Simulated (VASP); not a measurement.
# A VASP study of MgCu3H6Cl2O6 (LDA): structure first, properties next, part 3 of 5

What structure does MgCu3H6Cl2O6 take at this level, and what are its properties? The start is a cell from a database of measured crystal structures.

VASP 6.6.1; LDA, no spin polarisation; plane waves and PAW (Mg, Cu, H, Cl, O).

Still holding for the runs below: This run has no spin polarisation, although Cu can carry a moment. Its electron count is odd, so without a moment it is a metal by construction. The k-mesh is coarse for a metal. Oxides and halides of Cu are often magnetic insulators, and a metal at this level, without U or exact exchange, may be an artefact.

So far. Step 2 (Full relaxation (LDA)): It ends with a largest force of 0.010 eV/Å and a pressure of -0.06 GPa. The volume lies -7.7 % from that of the database's start, which holds the thermal and zero-point expansion of its experiment. LDA is known to overbind. The relaxed cell has a = 6.117, c = 5.579 Å (conventional setting).

### Step 3. Second relaxation

A relaxation keeps the plane waves of the cell it began with, so it is repeated from the new cell, on a basis made for it.

INCAR reads:

```
SYSTEM = MgCu3H6Cl2O6
PREC = Accurate
ENCUT = 520
EDIFF = 1E-06
NELM = 100
ISMEAR = 0
SIGMA = 0.05
LREAL = .FALSE.
ALGO = Normal
GGA = CA
NBANDS = 63
LASPH = .TRUE.
LORBIT = 11
LWAVE = .FALSE.
LCHARG = .FALSE.
KPAR = 8
IBRION = 2
NSW = 60
ISIF = 3
EDIFFG = -0.01
```

POSCAR reads:

```
MgCu3H6Cl2O6
1.0
    6.1166964556      0.0000000000      0.0000000000
   -3.0583482278      5.2972145178      0.0000000000
    0.0000000000      0.0000000000      5.5793162088
Mg Cu H Cl O
1 3 6 2 6
Direct
    0.0000000000      0.0000000000      0.0000000000
    0.5000000000      0.0000000000      0.0000000000
    0.0000000000      0.5000000000      0.0000000000
    0.5000000000      0.5000000000      0.0000000000
    0.2053101536      0.7946898464      0.3301806924
    0.2053101536      0.4106203072      0.3301806924
    0.5893796928      0.7946898464      0.3301806924
    0.7946898464      0.2053101536      0.6698193076
    0.4106203072      0.2053101536      0.6698193076
    0.7946898464      0.5893796928      0.6698193076
    0.6666666667      0.3333333333      0.3849065697
    0.3333333333      0.6666666667      0.6150934303
    0.6467990842      0.8233995421      0.1591153493
    0.1766004579      0.8233995421      0.1591153493
    0.1766004579      0.3532009158      0.1591153493
    0.8233995421      0.6467990842      0.8408846507
    0.8233995421      0.1766004579      0.8408846507
    0.3532009158      0.1766004579      0.8408846507
```

KPOINTS reads:

```
Automatic mesh
0
Gamma
4 4 4
0 0 0
```

The projector-augmented-wave data sets are Mg, Cu, H, Cl and O (LDA family, release 64).

Launch:

```bash
mpirun -np 8 vasp_std
```

The log of the run:

```text
[banner, memory and clock lines left out]
running    8 mpi-ranks, on    1 nodes
 distrk:  each k-point on    1 cores,    8 groups
 distr:  one band on    1 cores,    1 groups

 POSCAR found type information on POSCAR MgCuH ClO
 POSCAR found :  5 types and      18 ions
 [... a notice as in an earlier step ...]

 [... a notice as in an earlier step ...]

 LDA part: xc-table for (Slater(with rela. corr.)+CA(PZ))
 , standard interpolation
 POSCAR, INCAR and KPOINTS ok, starting setup
 FFT: planning ... GRIDC
 FFT: planning ... GRID_SOFT
 FFT: planning ... GRID
 WAVECAR not read
 entering main loop
       N       E                     dE             d eps       ncg     rms          rms(c)
DAV:   1     0.111438394787E+04    0.11144E+04   -0.39030E+04  1653   0.170E+03
DAV:   2     0.108675513011E+03   -0.10057E+04   -0.90779E+03  1783   0.461E+02
DAV:   3    -0.926410353680E+02   -0.20132E+03   -0.19344E+03  1970   0.217E+02
DAV:   4    -0.109462673162E+03   -0.16822E+02   -0.16626E+02  2620   0.676E+01
DAV:   5    -0.109745341411E+03   -0.28267E+00   -0.28175E+00  2580   0.114E+01    0.257E+01
DAV:   6    -0.989855404118E+02    0.10760E+02   -0.92614E+01  2485   0.119E+02    0.149E+01
DAV:   7    -0.948535085992E+02    0.41320E+01   -0.20607E+01  2228   0.123E+02    0.589E+00
DAV:   8    -0.950584672611E+02   -0.20496E+00   -0.48868E+00  2540   0.122E+01    0.314E+00
DAV:   9    -0.949401917208E+02    0.11828E+00   -0.30357E-01  2804   0.812E+00    0.849E-01
DAV:  10    -0.949317823579E+02    0.84094E-02   -0.72681E-02  2788   0.407E+00    0.395E-01
DAV:  11    -0.949314536420E+02    0.32872E-03   -0.23506E-02  2348   0.736E-01    0.155E-01
DAV:  12    -0.949311868890E+02    0.26675E-03   -0.16931E-03  2524   0.276E-01    0.569E-02
DAV:  13    -0.949312628578E+02   -0.75969E-04   -0.33273E-04  2052   0.851E-02    0.232E-02
DAV:  14    -0.949312634610E+02   -0.60320E-06   -0.59512E-05  2484   0.455E-02    0.114E-02
DAV:  15    -0.949312643603E+02   -0.89935E-06   -0.45772E-06  1780   0.160E-02
   1 F= -.94931264E+02 E0= -.94921803E+02  d E =-.949313E+02
 curvature:   0.00 expect dE= 0.000E+00 dE for cont linesearch  0.000E+00
 trial: gam= 0.00000 g(F)=  0.292E-04 g(S)=  0.429E-04 ort = 0.000E+00 (trialstep = 0.100E+01)
 search vector abs. value=  0.722E-04
 reached required accuracy - stopping structural energy minimisation
```

The job ended after 31 s (8 MPI ranks of Intel Xeon Platinum 8259CL at 2.50GHz (Skylake/Cascade Lake), shared host; peak memory 2.7 GiB).

OUTCAR, selected parts (step 3):

```text
  LATTYP: Found a hexagonal cell.
 ALAT       =     6.1166964556
 C/A-ratio  =     0.9121453466

The static configuration has the point symmetry D_3d.

 Found     13 irreducible k-points:

   dimension x,y,z NGX =    48 NGY =   48 NGZ =   42
   dimension x,y,z NGXF=    96 NGYF=   96 NGZF=   84

   ENCUT  =  520.0 eV  38.22 Ry    6.18 a.u.  11.37 11.37 10.37*2*pi/ulx,y,z

   NELECT =      91.0000    total number of electrons

 E-fermi :   2.8299

 k-point     1 :       0.0000    0.0000    0.0000
  band No.  band energies     occupation
    ...
     40       0.9047      2.00000
     41       0.9047      2.00000
     42       1.5769      2.00000
     43       1.5769      2.00000
     44       1.7607      2.00000
     45       2.9380      0.00223
     46       2.9380      0.00223
     47       3.2901      0.00000
     48       5.4652      0.00000
     49       8.3139      0.00000
    ...

 k-point     2 :       0.2500    0.0000    0.0000
  band No.  band energies     occupation
    ...
     41       0.9411      2.00000
     42       1.5137      2.00000
     43       1.5872      2.00000
     44       1.7574      2.00000
     45       2.7306      1.99500
     46       2.8769      0.18363
     47       3.1213      0.00000
     48       6.1696      0.00000
     49       8.2878      0.00000
     50       8.5542      0.00000
    ...

  Total       -0.0857535     -0.0857535     -0.0361548      0.0000000     -0.0000000      0.0000000
  in kB       -0.7600056     -0.7600056     -0.3204283      0.0000000     -0.0000000      0.0000000
  external PRESSURE =      -0.6134798 kB  Pullay stress =       0.0000000 kB

  energy-cutoff  :      520.00
  volume of cell :      180.78
      direct lattice vectors                 reciprocal lattice vectors
     6.116696456  0.000000000  0.000000000     0.163486942  0.094389230  0.000000000
    -3.058348228  5.297214518  0.000000000     0.000000000  0.188778460  0.000000000
     0.000000000  0.000000000  5.579316209     0.000000000  0.000000000  0.179233433

 POSITION                                       TOTAL-FORCE (eV/Angst)
 -----------------------------------------------------------------------------------
      0.00000      0.00000      0.00000         0.000000      0.000000      0.000000
      3.05835      0.00000      0.00000         0.000000      0.000000      0.000000
     -1.52917      2.64861      0.00000         0.000000      0.000000      0.000000
      1.52917      2.64861      0.00000         0.000000      0.000000      0.000000
     -1.17462      4.20964      1.84218        -0.007278      0.004202     -0.003194
      0.00000      2.17514      1.84218         0.000000     -0.008404     -0.003194
      1.17462      4.20964      1.84218         0.007278      0.004202     -0.003194
      4.23297      1.08757      3.73713         0.007278     -0.004202      0.003194
      1.88373      1.08757      3.73713        -0.007278     -0.004202      0.003194
      3.05835      3.12207      3.73713        -0.000000      0.008404      0.003194
      3.05835      1.76574      2.14752         0.000000     -0.000000     -0.000427
     -0.00000      3.53148      3.43180         0.000000      0.000000      0.000427
      1.43803      4.36172      0.88775        -0.002390     -0.001380      0.003539
     -1.43803      4.36172      0.88775         0.002390     -0.001380      0.003539
      0.00000      1.87098      0.88775        -0.000000      0.002759      0.003539
      3.05835      3.42623      4.69156         0.000000     -0.002759     -0.003539
      4.49638      0.93549      4.69156        -0.002390      0.001380     -0.003539
      1.62032      0.93549      4.69156         0.002390      0.001380     -0.003539
 -----------------------------------------------------------------------------------
    total drift:                               -0.000000      0.000000      0.000000

  FREE ENERGIE OF THE ION-ELECTRON SYSTEM (eV)
  ---------------------------------------------------
  free  energy   TOTEN  =       -94.9312643603 eV

  energy  without entropy=      -94.9123416283  energy(sigma->0) =      -94.92180299

 total charge
# of ion       s       p       d       tot
------------------------------------------
    1        0.142   0.170   0.071   0.382
    2        0.383   0.428   9.153   9.964
    3        0.383   0.428   9.153   9.964
    4        0.383   0.428   9.153   9.964
    5        0.564   0.116   0.000   0.680
    6        0.564   0.116   0.000   0.680
    7        0.564   0.116   0.000   0.680
    8        0.564   0.116   0.000   0.680
    9        0.564   0.116   0.000   0.680
   10        0.564   0.116   0.000   0.680
   11        1.595   3.517   0.000   5.113
   12        1.595   3.517   0.000   5.113
   13        1.548   3.547   0.000   5.095
   14        1.548   3.547   0.000   5.095
   15        1.548   3.547   0.000   5.095
   16        1.548   3.547   0.000   5.095
   17        1.548   3.547   0.000   5.095
   18        1.548   3.547   0.000   5.095
--------------------------------------------------
tot         17.150  30.468  27.531  75.149

[... 4 parts as in an earlier step ...]

[... 6 further parts left out ...]
```

Little changed from the start: no atom moved by 0.005 Å and no cell edge by 0.1 %.

This step gave:

```
free energy (TOTEN)             : -94.9313 eV
energy at zero smearing         : -94.9218 eV
Fermi energy                    : 2.830 eV
pressure                        : -0.06135 GPa
SCF cycles over all ionic steps : 15
```

It ends with a largest force of 0.009 eV/Å and a pressure of -0.06 GPa. The volume moved by under 0.01 %: the run met its threshold at the first step.

### Step 4. Density, ELF and potential (LDA)

A single point on the relaxed cell gives a clean self-consistent state, with density, ELF and potential written out.

Changes to INCAR since step 3:

```diff
@@ -14,7 +14,5 @@
 LWAVE = .FALSE.
-LCHARG = .FALSE.
-KPAR = 8
-IBRION = 2
-NSW = 60
-ISIF = 3
-EDIFFG = -0.01
+LCHARG = .TRUE.
+ISIF = 2
+LELF = .TRUE.
+LVHAR = .TRUE.
```

POSCAR is that of step 3.

KPOINTS is that of step 3.

Launch:

```bash
mpirun -np 8 vasp_std
```

The log of the run:

```text
[banner, memory and clock lines left out]
running    8 mpi-ranks, on    1 nodes
 distrk:  each k-point on    8 cores,    1 groups
 distr:  one band on    1 cores,    8 groups

 POSCAR found type information on POSCAR MgCuH ClO
 POSCAR found :  5 types and      18 ions
 [... a notice as in an earlier step ...]

 [... a notice as in an earlier step ...]

 LDA part: xc-table for (Slater(with rela. corr.)+CA(PZ))
 , standard interpolation
|                                                                             |
|           W    W    AA    RRRRR   N    N  II  N    N   GGGG   !!!           |
|           W    W   A  A   R    R  NN   N  II  NN   N  G    G  !!!           |
|           W    W  A    A  R    R  N N  N  II  N N  N  G       !!!           |
|           W WW W  AAAAAA  RRRRR   N  N N  II  N  N N  G  GGG   !            |
|           WW  WW  A    A  R   R   N   NN  II  N   NN  G    G                |
|           W    W  A    A  R    R  N    N  II  N    N   GGGG   !!!           |
|                                                                             |
|     The number of bands has been changed from the values supplied in        |
|     The orbitals not found in the WAVECAR file will be initialized with     |
|     random numbers, which is usually adequate. For correlated               |
|     calculations, however, you should redo the groundstate calculation.     |
|     I found NBANDS = 63. Now, NBANDS = 64.                                  |
|                                                                             |

 POSCAR, INCAR and KPOINTS ok, starting setup
 FFT: planning ... GRIDC
 FFT: planning ... GRID_SOFT
 FFT: planning ... GRID
 WAVECAR not read
 entering main loop
       N       E                     dE             d eps       ncg     rms          rms(c)
DAV:   1     0.112134465797E+04    0.11213E+04   -0.38938E+04  1672   0.168E+03
DAV:   2     0.109322862210E+03   -0.10120E+04   -0.90837E+03  1808   0.453E+02
DAV:   3    -0.930095922571E+02   -0.20233E+03   -0.19400E+03  2000   0.216E+02
DAV:   4    -0.109544385892E+03   -0.16535E+02   -0.16362E+02  2680   0.666E+01
DAV:   5    -0.109748218081E+03   -0.20383E+00   -0.20338E+00  2608   0.108E+01    0.257E+01
DAV:   6    -0.990001268915E+02    0.10748E+02   -0.90609E+01  2504   0.117E+02    0.149E+01
DAV:   7    -0.948710095514E+02    0.41291E+01   -0.20490E+01  2280   0.121E+02    0.588E+00
DAV:   8    -0.950572849579E+02   -0.18628E+00   -0.47048E+00  2584   0.120E+01    0.313E+00
DAV:   9    -0.949394222193E+02    0.11786E+00   -0.27813E-01  2840   0.771E+00    0.822E-01
DAV:  10    -0.949316405445E+02    0.77817E-02   -0.67870E-02  2800   0.389E+00    0.377E-01
DAV:  11    -0.949314471709E+02    0.19337E-03   -0.21439E-02  2368   0.713E-01    0.153E-01
DAV:  12    -0.949311837886E+02    0.26338E-03   -0.16270E-03  2504   0.265E-01    0.527E-02
DAV:  13    -0.949312613623E+02   -0.77574E-04   -0.26315E-04  2176   0.797E-02    0.208E-02
DAV:  14    -0.949312636488E+02   -0.22865E-05   -0.47519E-05  2424   0.402E-02    0.112E-02
DAV:  15    -0.949312643055E+02   -0.65672E-06   -0.40945E-06  1800   0.147E-02
   1 F= -.94931264E+02 E0= -.94921803E+02  d E =-.189223E-01
```

The job ended after 28 s (8 MPI ranks; peak memory 1.4 GiB).

Parts of OUTCAR (step 4):

```text
The static configuration has the point symmetry D_3d.

 Found     13 irreducible k-points:

   k-points           NKPTS =     13   k-points in BZ     NKDIM =     13   number of bands    NBANDS=     64

   NELECT =      91.0000    total number of electrons

 E-fermi :   2.8298

 k-point     2 :       0.2500    0.0000    0.0000
  band No.  band energies     occupation
    ...
     41       0.9411      2.00000
     42       1.5137      2.00000
     43       1.5872      2.00000
     44       1.7573      2.00000
     45       2.7306      1.99500
     46       2.8769      0.18362
     47       3.1213      0.00000
     48       6.1696      0.00000
     49       8.2878      0.00000
     50       8.5542      0.00000
    ...

 k-point     3 :       0.5000    0.0000    0.0000
  band No.  band energies     occupation
    ...
     42       1.4130      2.00000
     43       1.5756      2.00000
     44       1.7685      2.00000
     45       2.4855      2.00000
     46       2.7961      1.66071
     47       2.9603      0.00022
     48       7.3676      0.00000
     49       7.5745      0.00000
     50       8.7347      0.00000
     51       9.3050      0.00000
    ...

  Total       -0.0815576     -0.0815576     -0.0317544      0.0000000      0.0000000      0.0000000
  in kB       -0.7228192     -0.7228192     -0.2814290      0.0000000      0.0000000      0.0000000
  external PRESSURE =      -0.5756891 kB  Pullay stress =       0.0000000 kB

 POSITION                                       TOTAL-FORCE (eV/Angst)
 -----------------------------------------------------------------------------------
      0.00000      0.00000      0.00000         0.000000      0.000000     -0.000000
      3.05835      0.00000      0.00000         0.000000      0.000000     -0.000000
     -1.52917      2.64861      0.00000         0.000000      0.000000     -0.000000
      1.52917      2.64861      0.00000         0.000000      0.000000     -0.000000
     -1.17462      4.20964      1.84218        -0.007254      0.004188     -0.003139
      0.00000      2.17514      1.84218         0.000000     -0.008376     -0.003139
      1.17462      4.20964      1.84218         0.007254      0.004188     -0.003139
      4.23297      1.08757      3.73713         0.007254     -0.004188      0.003139
      1.88373      1.08757      3.73713        -0.007254     -0.004188      0.003139
      3.05835      3.12207      3.73713        -0.000000      0.008376      0.003139
      3.05835      1.76574      2.14752         0.000000      0.000000     -0.000319
     -0.00000      3.53148      3.43180         0.000000      0.000000      0.000319
      1.43803      4.36172      0.88775        -0.002414     -0.001394      0.003506
     -1.43803      4.36172      0.88775         0.002414     -0.001394      0.003506
      0.00000      1.87098      0.88775         0.000000      0.002788      0.003506
      3.05835      3.42623      4.69156         0.000000     -0.002788     -0.003506
      4.49638      0.93549      4.69156        -0.002414      0.001394     -0.003506
      1.62032      0.93549      4.69156         0.002414      0.001394     -0.003506
 -----------------------------------------------------------------------------------
    total drift:                               -0.000000      0.000000      0.000000

  FREE ENERGIE OF THE ION-ELECTRON SYSTEM (eV)
  ---------------------------------------------------
  free  energy   TOTEN  =       -94.9312643055 eV

  energy  without entropy=      -94.9123420472  energy(sigma->0) =      -94.92180318

[... 9 parts as in an earlier step ...]

[... 4 further parts left out ...]
```

This step gave:

- SCF cycles: 15
- bands: 64
- pressure: -0.05757 GPa

Valence electrons inside each PAW sphere by angular momentum. Sphere charges, by row:

```tsv
atom	s (e)	p (e)	d (e)	tot (e)
Mg1	0.142	0.17	0.071	0.382
Cu2	0.383	0.428	9.153	9.964
Cu3	0.383	0.428	9.153	9.964
Cu4	0.383	0.428	9.153	9.964
H5	0.564	0.116	0	0.68
H6	0.564	0.116	0	0.68
H7	0.564	0.116	0	0.68
H8	0.564	0.116	0	0.68
H9	0.564	0.116	0	0.68
H10	0.564	0.116	0	0.68
Cl11	1.595	3.517	0	5.113
Cl12	1.595	3.517	0	5.113
O13	1.548	3.547	0	5.095
O14	1.548	3.547	0	5.095
O15	1.548	3.547	0	5.095
O16	1.548	3.547	0	5.095
O17	1.548	3.547	0	5.095
O18	1.548	3.547	0	5.095
```

Electrostatic potential energy in the ac plane at fractional y = 0.177, with atoms of H and O within 0.2 Å of it. With pseudopotentials it is smooth inside the atoms' cores, unlike the true potential.

Ten even steps from '0' (-49 eV) to '9' (5 eV), each cell a mean:
```
88888658888886589
98997003899961038
99997002899960028
99998525899973369
99999855899975699
99999877899986799
99999999999999999
99999999988999999
99999999976899999
99999999977899999
99999999988999999
99999999999999999
99999999999999999
88899999988999999
88889999987899999
```
Columns run along a (6.1 Å; values clipped at the 3rd and 97th percentile), rows up along c (5.6 Å). Atoms in or near the plane, at fractional coordinates: H at (0.79, 0.67), H at (0.41, 0.67), O at (0.82, 0.84), O at (0.35, 0.84).

ELF in the ac plane at fractional y = 0.177, with atoms of H and O within 0.2 Å of it. It is the smooth field of the valence electrons, not physical close to the nuclei.

Values, 8 rows by 16 columns, each cell a mean:
```
0.24 0.04 0.15 0.53 0.77 0.73 0.74 0.66 0.28 0.14 0.18 0.54 0.76 0.71 0.79 0.66
0.39 0.06 0.23 0.67 0.80 0.65 0.68 0.74 0.36 0.09 0.21 0.65 0.74 0.61 0.78 0.76
0.10 0.02 0.06 0.24 0.48 0.78 0.91 0.67 0.20 0.07 0.11 0.49 0.88 0.86 0.59 0.32
0.01 0.01 0.01 0.02 0.08 0.21 0.29 0.32 0.46 0.57 0.51 0.36 0.29 0.26 0.12 0.03
0.03 0.06 0.04 0.02 0.02 0.10 0.40 0.71 0.83 0.86 0.84 0.77 0.53 0.19 0.03 0.01
0.30 0.43 0.36 0.17 0.04 0.04 0.22 0.54 0.72 0.78 0.75 0.62 0.34 0.09 0.02 0.09
0.65 0.80 0.72 0.39 0.09 0.02 0.04 0.10 0.17 0.20 0.19 0.13 0.06 0.03 0.04 0.23
0.28 0.47 0.36 0.15 0.14 0.23 0.23 0.15 0.13 0.16 0.14 0.13 0.21 0.25 0.18 0.11
```
Columns run along a (6.1 Å), rows up along c (5.6 Å). Atoms in or near the plane, at fractional coordinates: H at (0.79, 0.67), H at (0.41, 0.67), O at (0.82, 0.84), O at (0.35, 0.84).

Valence density in the ac plane at fractional y = 0.177, with atoms of H and O within 0.2 Å of it. It is the smooth field of the valence electrons, not physical close to the nuclei.

Ten steps, logarithmic in the rise over the least value, from '_' (0.0 e/Å³) to '@' (6.4 e/Å³), each cell a mean:
```
::....--==**##**==------++**##**==
::....--**@@@@%%++----==**@@@@%%++
::....--**@@@@%%++--::--##@@@@%%++
..__..::++##%%##==::..--**%%%%**==
..____..--++****--::..::++****==::
________..::====--::::::--====::..
__________..::::::------::::..____
____________..::--======--::..____
____________..::==++++++--::..____
__....______..::==++++++--::______
::::::..____..::--======--..____..
------::..____..::------::..____..
--====--........::::::::........::
------::......::::----::::......::
::::::::::----------==----------::
```
Columns run along a (6.1 Å), rows up along c (5.6 Å). Atoms in or near the plane, at fractional coordinates: H at (0.79, 0.67), H at (0.41, 0.67), O at (0.82, 0.84), O at (0.35, 0.84).

In this run the pressure is -0.06 GPa, small enough to go on.

[end of part 3 of 5]

[Lines on the potential files, build, host, timing and source positions are cut from VASP's logs without a mark.]

[Logs are printed without paths, hosts, clocks, repeated set-up lines and the standing remarks that a program may print on its own settings, such as how far it seeks lower states.]

[Hosts, paths, dates, database ids (printed as entryN), source tags and the programs' standing remarks are cut or masked in the printed files.]

[A measured line is paired with the nearest computed mode of its activity, which favours agreement.]

[In band tables of VASP the shares of atoms and orbitals are scaled to a sum of 1 inside the atoms' spheres.]
